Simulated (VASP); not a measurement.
All values below come from PBE GGA, VASP's PBE PAW potentials (set 64) (plane waves; VASP).

Input for VASP

File KPOINTS:
```
Automatic
0
G
  6 6 6
```

### INCAR
```
SYSTEM=Ba2ZnN2
PREC=Accurate; ENCUT=500; LREAL=.FALSE.
LASPH=.TRUE.
EDIFF=1E-6; NELM=100; ALGO=Normal
LMAXMIX=4
ISMEAR=0; SIGMA=0.05
GGA=PE
LWAVE=.TRUE.; LCHARG=.FALSE.
```

**POSCAR**
```
Ba2ZnN2
7.1714010
 -0.2940414115   0.2940414115   0.9094390739
  0.2940414115  -0.2940414115   0.9094390739
  0.2940414115   0.2940414115  -0.9094390739
Ba Zn N
2 1 2
direct
  0.6553176908   0.6553176908   1.0000000000
  0.3446823092   0.3446823092   0.0000000000
  0.0000000000   0.0000000000   1.0000000000
  0.8585569909   0.8585569909   1.0000000000
  0.1414430091   0.1414430091   0.0000000000
```

POTCAR, in this order: Ba_sv Zn N (PBE.64 set). Program: vasp_std.

Output of the run:

File OSZICAR:
```
       N       E                     dE             d eps       ncg     rms          rms(c)
DAV:   1     0.352747709612E+03    0.35275E+03   -0.19617E+04  1500   0.164E+03
DAV:   2     0.920746427468E+01   -0.34354E+03   -0.33654E+03  1867   0.369E+02
DAV:   3    -0.297561021173E+02   -0.38964E+02   -0.38326E+02  1985   0.129E+02
DAV:   4    -0.312391131653E+02   -0.14830E+01   -0.14804E+01  2168   0.232E+01
DAV:   5    -0.312775552683E+02   -0.38442E-01   -0.38431E-01  2119   0.346E+00    0.161E+01
DAV:   6    -0.236894039871E+02    0.75882E+01   -0.55335E+01  2290   0.104E+02    0.852E+00
DAV:   7    -0.238202130060E+02   -0.13081E+00   -0.10342E+01  1818   0.212E+01    0.541E+00
DAV:   8    -0.238313925558E+02   -0.11180E-01   -0.32718E+00  1779   0.860E+00    0.243E+00
DAV:   9    -0.236952789592E+02    0.13611E+00   -0.93724E-01  2052   0.457E+00    0.969E-01
DAV:  10    -0.236978249993E+02   -0.25460E-02   -0.55905E-02  1845   0.133E+00    0.492E-01
DAV:  11    -0.236992755944E+02   -0.14506E-02   -0.71264E-03  1806   0.640E-01    0.172E-01
DAV:  12    -0.236995412893E+02   -0.26569E-03   -0.16453E-03  1914   0.366E-01    0.780E-02
DAV:  13    -0.236995539122E+02   -0.12623E-04   -0.78512E-04  2234   0.219E-01    0.393E-02
DAV:  14    -0.236995498150E+02    0.40972E-05   -0.37236E-04  1955   0.923E-02    0.222E-02
DAV:  15    -0.236995475871E+02    0.22279E-05   -0.64054E-05  1876   0.492E-02    0.527E-03
DAV:  16    -0.236995480445E+02   -0.45747E-06   -0.43672E-06  1745   0.138E-02
   1 F= -.23699548E+02 E0= -.23699548E+02  d E =-.397666E-12
```

OUTCAR:
```
------------------------ aborting loop because EDIFF is reached ----------------------------------------
  FORCE on cell =-STRESS in cart. coord.  units (eV):
  Direction    XX          YY          ZZ          XY          YZ          ZX
  --------------------------------------------------------------------------------------
  Total        0.0210117      0.0210117      0.0265310      0.0000000     -0.0000000      0.0000000
  in kB        0.2902080      0.2902080      0.3664386      0.0000000     -0.0000000      0.0000000
  external PRESSURE =       0.3156182 kB  Pullay stress =       0.0000000 kB
  volume of cell :      116.00
      direct lattice vectors                 reciprocal lattice vectors
    -2.108688872  2.108688872  6.521952284     0.000000000  0.237114164  0.076664161
     2.108688872 -2.108688872  6.521952284     0.237114164  0.000000000  0.076664161
     2.108688872  2.108688872 -6.521952284     0.237114164  0.237114164  0.000000000
  FREE ENERGIE OF THE ION-ELECTRON SYSTEM (eV)
  ---------------------------------------------------
  free  energy   TOTEN  =       -23.6995480445 eV

  energy  without entropy=      -23.6995480445  energy(sigma->0) =      -23.69954804
```
(Selected blocks of OUTCAR.)

The structure comes from a computed database's Ba2ZnN2 entry (I4/mmm); how it stands against other phases isn't given here. It was relaxed first.
